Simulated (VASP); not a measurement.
Level of theory: PBE GGA, VASP's PBE PAW potentials (set 64) (plane waves; VASP).

VASP input:

File KPOINTS:
```
Automatic mesh
0
Gamma
8 6 1
0 0 0
```

**POSCAR**
```
ZrC(110) slab
1.0
  3.3310883549   0.0000000000   0.0000000000
  0.0000000000   4.7108701469   0.0000000000
  0.0000000000   0.0000000000  25.0279570228
Zr C
6 6
Cart
  0.0000000000   0.0000000000   8.4964317291
  1.6655441774   2.3554350734   9.9657846429
  0.0000000000   0.0000000000  11.7374741163
  1.6655441774   2.3554350734  13.2904829065
  0.0000000000   0.0000000000  15.0621723799
  1.6655441774   2.3554350734  16.5315252937
  1.6655441774   0.0000000000   9.9201823687
  0.0000000000   2.3554350734   8.4679741686
  1.6655441774   0.0000000000  13.2987076563
  0.0000000000   2.3554350734  11.7292493665
  1.6655441774   0.0000000000  16.5599828542
  0.0000000000   2.3554350734  15.1077746541
```

**INCAR**
```
NELM = 100   # most electronic steps
LREAL = F
NELMIN = 4
LVHAR = T
ALGO = Normal   # blocked Davidson
ENCUT = 450
LWAVE = F
SIGMA = 0.1   # width (eV)
LASPH = T   # aspherical one-centre terms
SYSTEM = ZrC(110) slab
PREC = Normal
GGA = PE   # PBE
EDIFF = 1E-6   # SCF stop (eV)
LMAXMIX = 4
LORBIT = 11   # lm-projected
LCHARG = F
IDIPOL = 3
LDIPOL = T
DIPOL = 0.5 0.5 0.5
ISMEAR = 1
```

POTCAR, in this order: Zr_sv C (PBE.64 set). Program: vasp_std. Read from the step before: WAVECAR.

The run wrote:

OSZICAR:
```
       N       E                     dE             d eps       ncg     rms          rms(c)
DAV:   1    -0.110494506123E+03   -0.11049E+03   -0.30360E-04  2911   0.899E-02    0.267E-02
DAV:   2    -0.110494446575E+03    0.59548E-04   -0.65556E-04  2896   0.138E-01    0.236E-02
DAV:   3    -0.110494409900E+03    0.36675E-04   -0.11372E-04  2805   0.569E-02    0.583E-03
DAV:   4    -0.110494410601E+03   -0.70100E-06   -0.15631E-05  2477   0.125E-02    0.213E-03
DAV:   5    -0.110494410493E+03    0.10769E-06   -0.10128E-06  1656   0.432E-03
   1 F= -.11049441E+03 E0= -.11049392E+03  d E =-.148466E-02
```

File OUTCAR:
```
------------------------ aborting loop because EDIFF is reached ----------------------------------------
  FORCE on cell =-STRESS in cart. coord.  units (eV):
  Direction    XX          YY          ZZ          XY          YZ          ZX
  --------------------------------------------------------------------------------------
  Total        6.9311922     -8.2524251     -0.2128540      0.0000000      0.0000000      0.0000000
  in kB       28.2752101    -33.6650675     -0.8683200      0.0000000      0.0000000      0.0000000
  external PRESSURE =      -2.0860591 kB  Pullay stress =       0.0000000 kB
  volume of cell :      392.75
      direct lattice vectors                 reciprocal lattice vectors
     3.331088355  0.000000000  0.000000000     0.300202184  0.000000000  0.000000000
     0.000000000  4.710870147  0.000000000     0.000000000  0.212275008  0.000000000
     0.000000000  0.000000000 25.027957023     0.000000000  0.000000000  0.039955319
 POSITION                                       TOTAL-FORCE (eV/Angst)
 -----------------------------------------------------------------------------------
      0.00000      0.00000      8.49643         0.000000      0.000000     -0.006556
      1.66554      2.35544      9.96578         0.000000      0.000000      0.005380
      0.00000      0.00000     11.73747         0.000000      0.000000      0.006452
      1.66554      2.35544     13.29048         0.000000      0.000000     -0.006452
      0.00000      0.00000     15.06217         0.000000      0.000000     -0.005380
      1.66554      2.35544     16.53153         0.000000      0.000000      0.006556
      1.66554      0.00000      9.92018         0.000000      0.000000      0.002257
      0.00000      2.35544      8.46797         0.000000      0.000000     -0.000267
      1.66554      0.00000     13.29871         0.000000      0.000000     -0.017308
      0.00000      2.35544     11.72925         0.000000      0.000000      0.017308
      1.66554      0.00000     16.55998         0.000000      0.000000      0.000267
      0.00000      2.35544     15.10777         0.000000      0.000000     -0.002257
 -----------------------------------------------------------------------------------
    total drift:                                0.000000      0.000000     -0.000000
  FREE ENERGIE OF THE ION-ELECTRON SYSTEM (eV)
  ---------------------------------------------------
  free  energy   TOTEN  =      -110.4944104931 eV

  energy  without entropy=     -110.4929258283  energy(sigma->0) =     -110.49391560

 total charge

# of ion       s       p       d       tot
------------------------------------------
    1        2.187   5.988   1.725   9.900
    2        2.180   6.042   1.657   9.879
    3        2.174   6.039   1.625   9.839
    4        2.174   6.039   1.625   9.839
    5        2.180   6.042   1.657   9.879
    6        2.187   5.988   1.725   9.900
    7        0.888   1.501   0.000   2.389
    8        0.911   1.392   0.000   2.303
    9        0.889   1.474   0.000   2.363
   10        0.889   1.474   0.000   2.363
   11        0.911   1.392   0.000   2.303
   12        0.888   1.501   0.000   2.389
--------------------------------------------------
tot         18.459  44.870  10.014  73.344
```
(Selected blocks of OUTCAR.)

File OUTCAR:
```
 val. band max:        1.9586130082   @ k =   0.1250   0.0000   0.0000

 cond. band min:       1.9704165459   @ k =   0.0000   0.1667   0.0000


 Fermi energy:         1.9634045356

 k-point     1 :       0.0000    0.0000    0.0000
  band No.  band energies     occupation
      1     -46.8018      2.00000
      2     -46.8018      2.00000
      3     -46.3098      2.00000
      4     -46.2276      2.00000
      5     -45.9606      2.00000
      6     -45.9582      2.00000
      7     -25.1703      2.00000
      8     -25.1622      2.00000
      9     -24.7986      2.00000
     10     -24.7783      2.00000
     11     -24.7724      2.00000
     12     -24.7718      2.00000
     13     -24.6039      2.00000
     14     -24.4963      2.00000
     15     -24.4727      2.00000
     16     -24.2708      2.00000
     17     -24.2394      2.00000
     18     -24.1239      2.00000
     19     -24.0960      2.00000
     20     -24.0211      2.00000
     21     -24.0187      2.00000
     22     -23.9709      2.00000
     23     -23.8592      2.00000
     24     -23.8536      2.00000
     25      -9.1497      2.00000
     26      -8.4355      2.00000
     27      -8.0299      2.00000
     28      -7.6849      2.00000
     29      -7.1552      2.00000
     30      -6.8793      2.00000
     31      -2.3413      2.00000
     32      -1.6143      2.00000
     33      -1.3535      2.00000
     34      -0.6002      2.00000
     35      -0.5633      2.00000
     36      -0.5224      2.00000
     37      -0.3538      2.00000
     38      -0.3099      2.00000
     39      -0.2450      2.00000
     40      -0.1313      2.00000
     41       0.3774      2.00000
     42       0.3859      2.00000
     43       0.4761      2.00000
     44       1.0598      2.00000
     45       1.3616      2.00000
     46       1.8804      1.99455
     47       1.9288      1.54825
     48       2.1662     -0.01459
     49       2.2825     -0.00006
     50       2.6445     -0.00000
     51       3.0070     -0.00000
...
```

At this cut-off the stress carries a Pulay error, which pulls relaxed volumes low.

The cell is a thin slab with vacuum, built from ZrC (rock salt): (110) face.
